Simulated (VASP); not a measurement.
All values below come from PBE GGA, VASP's PBE PAW potentials (set 64) (plane waves; VASP).

Input for VASP

POSCAR:
```
InP
1
    0.0000000000     5.8700000000     5.8700000000
    5.8700000000     0.0000000000     5.8700000000
    5.8700000000     5.8700000000     0.0000000000
In P
8 8
Direct
  0.0000000000   0.0000000000   0.0000000000
  0.0000000000   0.0000000000   0.5000000000
  0.0000000000   0.5000000000   0.0000000000
  0.0000000000   0.5000000000   0.5000000000
  0.5000000000   0.0000000000   0.0000000000
  0.5000000000   0.0000000000   0.5000000000
  0.5000000000   0.5000000000   0.0000000000
  0.5000000000   0.5000000000   0.5000000000
  0.1250000000   0.1250000000   0.1250000000
  0.1250000000   0.1250000000   0.6250000000
  0.1250000000   0.6250000000   0.1250000000
  0.1250000000   0.6250000000   0.6250000000
  0.6250000000   0.1250000000   0.1250000000
  0.6250000000   0.1250000000   0.6250000000
  0.6250000000   0.6250000000   0.1250000000
  0.6250000000   0.6250000000   0.6250000000
```

KPOINTS:
```
Automatic mesh
0
Gamma
1 1 1
0 0 0
```

INCAR:
```
SYSTEM = InP
PREC = Normal; ENCUT = 300; LREAL = Auto
ISYM = 0
EDIFF = 1E-5; NELM = 100; NELMIN = 4
ALGO = Fast
ISMEAR = -1; SIGMA = 0.1034
GGA = PE
RANDOM_SEED = 571504 0 0
IBRION = 0; NSW = 50; ISIF = 2
POTIM = 1; TEBEG = 1200; TEEND = 1200
MDALGO = 2; SMASS = 1
LWAVE = .FALSE.; LCHARG = .FALSE.
```

POTCAR, in this order: In_d P (PBE.64 set). Program: vasp_gam.

The resulting files:

File OUTCAR:
```
 ion  position               nearest neighbor table
   1  0.000  0.000  0.000-   9 2.54  10 2.54  11 2.54  13 2.54
   2  0.000  0.000  0.500-   9 2.54  10 2.54  12 2.54  14 2.54
   3  0.000  0.500  0.000-   9 2.54  11 2.54  12 2.54  15 2.54
   4  0.000  0.500  0.500-  10 2.54  11 2.54  12 2.54  16 2.54
   5  0.500  0.000  0.000-   9 2.54  13 2.54  14 2.54  15 2.54
   6  0.500  0.000  0.500-  10 2.54  13 2.54  14 2.54  16 2.54
   7  0.500  0.500  0.000-  11 2.54  13 2.54  15 2.54  16 2.54
   8  0.500  0.500  0.500-  12 2.54  14 2.54  15 2.54  16 2.54
   9  0.125  0.125  0.125-   1 2.54   2 2.54   3 2.54   5 2.54
  10  0.125  0.125  0.625-   1 2.54   2 2.54   4 2.54   6 2.54
  11  0.125  0.625  0.125-   1 2.54   3 2.54   4 2.54   7 2.54
  12  0.125  0.625  0.625-   2 2.54   3 2.54   4 2.54   8 2.54
  13  0.625  0.125  0.125-   1 2.54   5 2.54   6 2.54   7 2.54
  14  0.625  0.125  0.625-   2 2.54   5 2.54   6 2.54   8 2.54
  15  0.625  0.625  0.125-   3 2.54   5 2.54   7 2.54   8 2.54
  16  0.625  0.625  0.625-   4 2.54   6 2.54   7 2.54   8 2.54
 Subroutine IBZKPT returns following result:
 Found      1 irreducible k-points:

 Following reciprocal coordinates:
            Coordinates               Weight
  0.000000  0.000000  0.000000      1.000000
   k-points           NKPTS =      1   k-points in BZ     NKDIM =      1   number of bands    NBANDS=     86
   number of dos      NEDOS =    301   number of ions     NIONS =     16
   total plane-waves  NPLWV =  46656
   dimension x,y,z NGX =    36 NGY =   36 NGZ =   36
   dimension x,y,z NGXF=    72 NGYF=   72 NGZF=   72
   ions per type =               8   8
   PREC   = normal    normal or accurate (medium, high low for compatibility)
   ISTART =      0    job   : 0-new  1-cont  2-samecut
   ICHARG =      2    charge: 1-file 2-atom 10-const
   ISPIN  =      1    spin polarized calculation?
   LNONCOLLINEAR =      F non collinear calculations
   LSORBIT =      F    spin-orbit coupling
   INIWAV =      1    electr: 0-lowe 1-rand  2-diag
   ENCUT  =  300.0 eV  22.05 Ry    4.70 a.u.  11.72 11.72 11.72*2*pi/ulx,y,z
   NELM   =    100;   NELMIN=  4; NELMDL= -5     # of ELM steps
   EDIFF  = 0.1E-04   stopping-criterion for ELM
   LREAL  =      T    real-space projection
   NLSPLINE    = F    spline interpolate recip. space projectors
   LMAXMIX     =    2 max onsite mixed and CHGCAR
   VOSKOWN=      0    Vosko Wilk Nusair interpolation
   EDIFFG = 0.1E-03   stopping-criterion for IOM
   NSW    =     50    number of steps for IOM
   NBLOCK =      1;   KBLOCK =     50    inner block; outer block
   IBRION =      0    ionic relax: 0-MD 1-quasi-New 2-CG
   NFREE  =      0    steps in history (QN), initial steepest desc. (CG)
   ISIF   =      2    stress and relaxation
   ISYM   =      0    0-nonsym 1-usesym 2-fastsym
   TEIN   = 1200.0    initial temperature
   TEBEG  = 1200.0;   TEEND  =1200.0 temperature during run
   SMASS  =   1.00    Nose mass-parameter (am)
   PSTRESS=    0.0 pullay stress
   NELECT =     144.0000    total number of electrons
   EFERMI =   0.00;   METHOD = LEGACY
   ISMEAR =    -1;   SIGMA  =   0.10  broadening in eV -4-tet -1-fermi 0-gaus
   IALGO  =     68    algorithm
   LDIAG  =      T    sub-space diagonalisation (order eigenvalues)
   IMIX   =      4    mixing-type and parameters
     AMIX     =   0.40;   BMIX     =  1.00
     AMIX_MAG =   1.60;   BMIX_MAG =  1.00
     AMIN     =   0.10
   GGA     = PE    functional components
   VOSKOWN =     0    Vosko Wilk Nusair interpolation
   LHFCALC =     F    Hartree Fock is set to
   LHFONE  =     F    Hartree Fock one center treatment
   AEXX    =    0.0000 exact exchange contribution
   IVDW    =     0    specifies the selected vdW correction
   LEPSILON=     F    determine dielectric tensor
   LRPA    =     F    only Hartree local field effects (RPA)
  energy-cutoff  :      300.00
  volume of cell :      404.52
      direct lattice vectors                 reciprocal lattice vectors
     0.000000000  5.870000000  5.870000000    -0.085178876  0.085178876  0.085178876
...
```

OSZICAR:
```
...
       N       E                     dE             d eps       ncg     rms          rms(c)
DAV:   1    -0.512237224451E+02   -0.31670E-01   -0.22379E-04   160   0.579E-01    0.244E-02
RMM:   2    -0.512237302112E+02   -0.77661E-05   -0.10218E-04   192   0.726E-02    0.139E-02
RMM:   3    -0.512237320847E+02   -0.18735E-05   -0.27082E-05   111   0.207E-02    0.779E-03
RMM:   4    -0.512237326395E+02   -0.55476E-06   -0.92303E-06   100   0.173E-02
     36 T=   618. E= -.50227702E+02 F= -.51223733E+02 E0= -.51107928E+02  EK= 0.11978E+01 SP= -.41E+00 SK= 0.21E+00
       N       E                     dE             d eps       ncg     rms          rms(c)
DAV:   1    -0.512587062809E+02   -0.34974E-01   -0.24939E-04   160   0.587E-01    0.698E-03
RMM:   2    -0.512587158764E+02   -0.95955E-05   -0.10760E-04   184   0.700E-02    0.656E-03
RMM:   3    -0.512587194289E+02   -0.35525E-05   -0.46728E-05   125   0.218E-02    0.815E-03
RMM:   4    -0.512587200962E+02   -0.66730E-06   -0.11350E-05    96   0.208E-02
     37 T=   646. E= -.50227720E+02 F= -.51258720E+02 E0= -.51142575E+02  EK= 0.12520E+01 SP= -.45E+00 SK= 0.23E+00
       N       E                     dE             d eps       ncg     rms          rms(c)
DAV:   1    -0.512961715817E+02   -0.37452E-01   -0.21544E-04   144   0.578E-01    0.297E-02
RMM:   2    -0.512961742000E+02   -0.26183E-05   -0.14667E-04   192   0.906E-02    0.169E-02
RMM:   3    -0.512961757016E+02   -0.15016E-05   -0.29548E-05   117   0.198E-02    0.107E-02
RMM:   4    -0.512961762240E+02   -0.52242E-06   -0.82295E-06    97   0.178E-02
     38 T=   676. E= -.50227771E+02 F= -.51296176E+02 E0= -.51179700E+02  EK= 0.13103E+01 SP= -.49E+00 SK= 0.25E+00
       N       E                     dE             d eps       ncg     rms          rms(c)
DAV:   1    -0.513351293126E+02   -0.38954E-01   -0.23077E-04   120   0.639E-01    0.351E-02
RMM:   2    -0.513351337897E+02   -0.44771E-05   -0.19335E-04   193   0.101E-01    0.190E-02
RMM:   3    -0.513351371098E+02   -0.33201E-05   -0.53431E-05   124   0.241E-02    0.106E-02
RMM:   4    -0.513351379463E+02   -0.83659E-06   -0.14229E-05   103   0.209E-02
     39 T=   708. E= -.50227794E+02 F= -.51335138E+02 E0= -.51218440E+02  EK= 0.13720E+01 SP= -.53E+00 SK= 0.26E+00
       N       E                     dE             d eps       ncg     rms          rms(c)
DAV:   1    -0.513747817776E+02   -0.39645E-01   -0.24256E-04   176   0.611E-01    0.690E-03
RMM:   2    -0.513747930319E+02   -0.11254E-04   -0.13213E-04   192   0.770E-02    0.569E-03
RMM:   3    -0.513747979305E+02   -0.48986E-05   -0.61368E-05   127   0.235E-02    0.805E-03
RMM:   4    -0.513747985016E+02   -0.57105E-06   -0.14315E-05   100   0.213E-02
     40 T=   741. E= -.50227838E+02 F= -.51374799E+02 E0= -.51257888E+02  EK= 0.14361E+01 SP= -.57E+00 SK= 0.28E+00
       N       E                     dE             d eps       ncg     rms          rms(c)
DAV:   1    -0.514142535108E+02   -0.39456E-01   -0.22716E-04   120   0.627E-01    0.267E-02
RMM:   2    -0.514142580568E+02   -0.45460E-05   -0.14819E-04   191   0.936E-02    0.154E-02
RMM:   3    -0.514142592529E+02   -0.11961E-05   -0.28464E-05   117   0.192E-02    0.117E-02
RMM:   4    -0.514142595372E+02   -0.28428E-06   -0.70108E-06    98   0.159E-02
     41 T=   775. E= -.50227866E+02 F= -.51414260E+02 E0= -.51297213E+02  EK= 0.15019E+01 SP= -.61E+00 SK= 0.30E+00
       N       E                     dE             d eps       ncg     rms          rms(c)
DAV:   1    -0.514526768546E+02   -0.38418E-01   -0.25179E-04   136   0.664E-01    0.363E-02
RMM:   2    -0.514526846522E+02   -0.77976E-05   -0.16082E-04   194   0.865E-02    0.198E-02
RMM:   3    -0.514526884177E+02   -0.37655E-05   -0.49642E-05   124   0.238E-02    0.101E-02
RMM:   4    -0.514526891207E+02   -0.70300E-06   -0.13256E-05   101   0.210E-02
     42 T=   809. E= -.50227864E+02 F= -.51452689E+02 E0= -.51335510E+02  EK= 0.15685E+01 SP= -.65E+00 SK= 0.31E+00
       N       E                     dE             d eps       ncg     rms          rms(c)
DAV:   1    -0.514894689568E+02   -0.36781E-01   -0.25853E-04   176   0.663E-01    0.664E-03
RMM:   2    -0.514894816337E+02   -0.12677E-04   -0.14229E-04   194   0.776E-02    0.735E-03
RMM:   3    -0.514894855433E+02   -0.39095E-05   -0.52059E-05   120   0.230E-02    0.967E-03
RMM:   4    -0.514894860516E+02   -0.50838E-06   -0.11111E-05    97   0.201E-02
     43 T=   843. E= -.50227912E+02 F= -.51489486E+02 E0= -.51372222E+02  EK= 0.16355E+01 SP= -.70E+00 SK= 0.32E+00
       N       E                     dE             d eps       ncg     rms          rms(c)
DAV:   1    -0.515239382155E+02   -0.34453E-01   -0.24029E-04   120   0.665E-01    0.284E-02
RMM:   2    -0.515239404923E+02   -0.22769E-05   -0.15891E-04   193   0.930E-02    0.160E-02
RMM:   3    -0.515239420558E+02   -0.15635E-05   -0.30672E-05   117   0.191E-02    0.106E-02
RMM:   4    -0.515239424759E+02   -0.42015E-06   -0.75660E-06    97   0.161E-02
     44 T=   878. E= -.50227931E+02 F= -.51523942E+02 E0= -.51406580E+02  EK= 0.17020E+01 SP= -.74E+00 SK= 0.34E+00
       N       E                     dE             d eps       ncg     rms          rms(c)
DAV:   1    -0.515555410773E+02   -0.31599E-01   -0.30476E-04   176   0.715E-01    0.372E-02
RMM:   2    -0.515555479412E+02   -0.68640E-05   -0.20432E-04   194   0.978E-02    0.192E-02
RMM:   3    -0.515555524252E+02   -0.44840E-05   -0.60578E-05   131   0.268E-02    0.990E-03
RMM:   4    -0.515555531594E+02   -0.73416E-06   -0.15083E-05   102   0.222E-02
     45 T=   912. E= -.50228022E+02 F= -.51555553E+02 E0= -.51438111E+02  EK= 0.17675E+01 SP= -.79E+00 SK= 0.35E+00
       N       E                     dE             d eps       ncg     rms          rms(c)
DAV:   1    -0.515836813362E+02   -0.28129E-01   -0.26765E-04   152   0.693E-01    0.699E-03
RMM:   2    -0.515836941098E+02   -0.12774E-04   -0.15107E-04   194   0.793E-02    0.749E-03
RMM:   3    -0.515836978395E+02   -0.37297E-05   -0.52429E-05   122   0.237E-02    0.112E-02
RMM:   4    -0.515836984911E+02   -0.65162E-06   -0.12205E-05   101   0.201E-02
     46 T=   945. E= -.50228106E+02 F= -.51583698E+02 E0= -.51466170E+02  EK= 0.18313E+01 SP= -.83E+00 SK= 0.36E+00
       N       E                     dE             d eps       ncg     rms          rms(c)
DAV:   1    -0.516078560987E+02   -0.24158E-01   -0.26544E-04   104   0.700E-01    0.381E-02
RMM:   2    -0.516078557840E+02    0.31471E-06   -0.18352E-04   193   0.973E-02    0.218E-02
RMM:   3    -0.516078577456E+02   -0.19616E-05   -0.41922E-05   120   0.203E-02    0.126E-02
RMM:   4    -0.516078579898E+02   -0.24422E-06   -0.90736E-06    98   0.170E-02
     47 T=   976. E= -.50228135E+02 F= -.51607858E+02 E0= -.51490209E+02  EK= 0.18930E+01 SP= -.88E+00 SK= 0.37E+00
       N       E                     dE             d eps       ncg     rms          rms(c)
DAV:   1    -0.516277685409E+02   -0.19911E-01   -0.32424E-04   160   0.763E-01    0.462E-02
RMM:   2    -0.516277715208E+02   -0.29799E-05   -0.18426E-04   195   0.865E-02    0.257E-02
RMM:   3    -0.516277760440E+02   -0.45232E-05   -0.66757E-05   130   0.265E-02    0.113E-02
RMM:   4    -0.516277768364E+02   -0.79242E-06   -0.16615E-05   103   0.230E-02
     48 T=  1007. E= -.50228215E+02 F= -.51627777E+02 E0= -.51509982E+02  EK= 0.19521E+01 SP= -.93E+00 SK= 0.38E+00
       N       E                     dE             d eps       ncg     rms          rms(c)
DAV:   1    -0.516431293876E+02   -0.15353E-01   -0.30522E-04   128   0.708E-01    0.103E-02
RMM:   2    -0.516431424158E+02   -0.13028E-04   -0.16997E-04   195   0.852E-02    0.912E-03
RMM:   3    -0.516431446454E+02   -0.22296E-05   -0.41368E-05   120   0.237E-02    0.956E-03
RMM:   4    -0.516431450964E+02   -0.45103E-06   -0.10020E-05    98   0.193E-02
     49 T=  1036. E= -.50228283E+02 F= -.51643145E+02 E0= -.51525164E+02  EK= 0.20082E+01 SP= -.98E+00 SK= 0.38E+00
       N       E                     dE             d eps       ncg     rms          rms(c)
DAV:   1    -0.516536550336E+02   -0.10510E-01   -0.32946E-04   152   0.738E-01    0.228E-02
RMM:   2    -0.516536617351E+02   -0.67015E-05   -0.15231E-04   196   0.816E-02    0.135E-02
RMM:   3    -0.516536632834E+02   -0.15483E-05   -0.29075E-05   111   0.196E-02    0.103E-02
RMM:   4    -0.516536638441E+02   -0.56063E-06   -0.82557E-06    98   0.166E-02
     50 T=  1063. E= -.50228286E+02 F= -.51653664E+02 E0= -.51535445E+02  EK= 0.20610E+01 SP= -.10E+01 SK= 0.39E+00
```

OUTCAR:
```
------------------------ aborting loop because EDIFF is reached ----------------------------------------
  FORCE on cell =-STRESS in cart. coord.  units (eV):
  Direction    XX          YY          ZZ          XY          YZ          ZX
  --------------------------------------------------------------------------------------
  Total       18.9537185     19.9090505     19.2294660      2.1431256     -0.7249657      1.4136828
  in kB       75.0690138     78.8527478     76.1611526      8.4881668     -2.8713342      5.5991003
  external PRESSURE =      76.6943047 kB  Pullay stress =       0.0000000 kB
  kinetic pressure (ideal gas correction) =      5.38 kB
  total pressure  =     82.07 kB
  Total+kin.    82.502      83.272      80.435       9.989      -1.448       4.157
  volume of cell :      404.52
      direct lattice vectors                 reciprocal lattice vectors
     0.000000000  5.870000000  5.870000000    -0.085178876  0.085178876  0.085178876
     5.870000000  0.000000000  5.870000000     0.085178876 -0.085178876  0.085178876
     5.870000000  5.870000000  0.000000000     0.085178876  0.085178876 -0.085178876
 POSITION                                       TOTAL-FORCE (eV/Angst)
 -----------------------------------------------------------------------------------
      5.92783      5.92388     11.71259        -0.476707     -0.593096      0.275500
      8.66959      3.03335      5.91367         0.951642      0.120074     -0.757357
      8.71881      5.93144      3.08547         0.719245     -0.405708     -0.325451
      5.87779      8.71619      8.68057        -0.522794     -0.185593     -0.739842
      0.24593      3.11263      2.97180        -1.014692     -0.885853     -0.845982
      8.76946      5.90338      8.75657         0.563245      0.221287      0.796254
      8.79377      8.71514      5.88788         0.316734     -0.090103      0.655983
      5.74902      5.63681      5.82446        -0.579754      0.549183     -0.266403
      1.66600      1.32144      1.32163        -0.460051      0.414735      0.544299
      4.32791      4.47760      1.46011         0.279351      0.037831     -0.016237
      4.47604      1.52110      4.44023        -0.117209     -0.036256     -0.254924
      7.21463      4.29610      4.24363        -0.114509      0.258211      0.509276
      1.60257      4.41105      4.52138         0.323669      0.964705     -0.307373
      4.68296      7.70097      4.58267        -0.065371     -0.339763      0.300912
      4.25835      4.34665      7.46135         0.303996     -0.198467      0.190139
      7.27994      7.09752      7.17790        -0.105947      0.168292      0.242510
 -----------------------------------------------------------------------------------
    total drift:                                0.000848     -0.000519      0.001304
  FREE ENERGIE OF THE ION-ELECTRON SYSTEM (eV)
  ---------------------------------------------------
  free  energy   TOTEN  =       -51.6536638441 eV

  energy  without entropy=      -51.4172266342  energy(sigma->0) =      -51.53544524
  ENERGY OF THE ELECTRON-ION-THERMOSTAT SYSTEM (eV)
  ---------------------------------------------------
% ion-electron   TOTEN  =       -51.653664  see above
  kinetic energy EKIN   =         2.061016
  kin. lattice  EKIN_LAT=         0.000000  (temperature 1062.98 K)
  nose potential ES     =        -1.024385
  nose kinetic   EPS    =         0.388747
  ---------------------------------------------------
  total energy   ETOTAL =       -50.228286 eV
```
(Selected blocks of OUTCAR.)

### CONTCAR
```
InP
   1.00000000000000
     0.0000000000000000    5.8700000000000001    5.8700000000000001
     5.8700000000000001    0.0000000000000000    5.8700000000000001
     5.8700000000000001    5.8700000000000001    0.0000000000000000
  In              P
     8     8
Direct
    -0.0026708221260542   -0.0019991391369018    0.0118504073371616
     0.0236302790299980   -0.0161913254909989    0.4931237034915744
     0.0253917484414124    0.5002412134188826   -0.0149245945069395
    -0.0188273588418275    0.4976297165728397    0.5036981350181478
     0.4973169735017328    0.0089514327816951    0.0329443731741432
     0.5017456939865518   -0.0099964440884457    0.5039416236907566
     0.4948254387614781    0.5082203397161784   -0.0101332745333201
     0.4865631311646748    0.5056795503726469    0.4737104487800790
     0.0832259939168837    0.1419245783681277    0.1418914438325525
     0.1371214675552177    0.1116194219235806    0.6256731556477138
     0.1265148199549002    0.6299119612399532    0.1326168196070772
     0.1128703779312142    0.6100648852689478    0.6190032887547241
     0.6243485759087545    0.1459034486197939    0.1271074926219418
     0.6474176482653611    0.1332749492390302    0.6645029956805059
     0.6430699718634858    0.6280285068157636    0.0974147687946385
     0.5958676676408946    0.6269435788395268    0.6132504007258236
```

At this cut-off the stress carries a Pulay error, which pulls relaxed volumes low.

The cell is a supercell, built from InP (zinc blende). Its lattice is the typed one, not relaxed at this level.
